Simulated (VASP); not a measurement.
Given:

```
CELL_PARAMETERS angstrom
      3.77079     0.00000     0.00000
     -1.88539     3.26560     0.00000
      0.00000     0.00000    16.48821
ATOMIC_POSITIONS crystal
  Ga 0.00000 0.00000 0.07395
  Ga 0.00000 0.00000 0.92605
  Ga 0.66667 0.33333 0.42605
  Ga 0.66667 0.33333 0.57395
  Se 0.66667 0.33333 0.85598
  Se 0.66667 0.33333 0.14402
  Se 0.33333 0.66667 0.64401
  Se 0.33333 0.66667 0.35599
```

All values below come from r2SCAN meta-GGA, VASP's PBE PAW potentials (set 64) (plane waves; VASP). Numerical set-up: 400 eV cut-off, 8×8×2 Γ-centred mesh, tetrahedra with Blöchl corrections, potentials Ga_d Se.

**Question.** Tabulate the total density of states (states/eV per cell) against energy (eV; zero at the valence-band maximum or, without a gap, the Fermi level).

**Answer.** 
```
E (eV) | DOS (states/eV)
    -9.93 |  0.00
    -9.50 |  0.00
    -9.17 |  0.00
    -8.74 |  0.00
    -8.42 |  0.00
    -7.99 |  0.00
    -7.66 |  0.12
    -7.23 | ######### 2.93
    -6.91 | ################ 5.40
    -6.48 | ############# 4.58
    -6.15 | ##### 1.88
    -5.72 | #### 1.36
    -5.40 | ### 0.93
    -4.97 | ## 0.85
    -4.54 | ###### 2.14
    -4.21 | ########## 3.57
    -3.78 | ########## 3.49
    -3.46 | ######### 2.95
    -3.03 | ######################### 8.62
    -2.70 | ################# 5.97
    -2.27 | ############################## 10.3
    -1.95 | ################### 6.65
    -1.52 | ########### 3.80
    -1.20 | ###### 1.96
    -0.76 | ###### 1.90
    -0.44 | ### 0.91
    -0.01 |  0.01
     0.42 |  0.00
     0.75 |  0.00
     1.18 |  0.00
     1.50 |  0.00
     1.93 | #### 1.25
     2.26 | ############### 5.02
     2.69 | #################### 6.76
     3.01 | ####################### 8.06
     3.44 |  0.02
     3.76 |  0.01
     4.20 | ########################### 9.26
     4.52 | ################# 5.88
     4.95 | ####### 2.38
```
Within 2 eV below the valence-band maximum the largest weight inside VASP's projection spheres is Se p, then Ga p.

The structure comes from a computed database's GaSe entry (P-6m2); how it stands against other phases isn't given here. It was relaxed first.
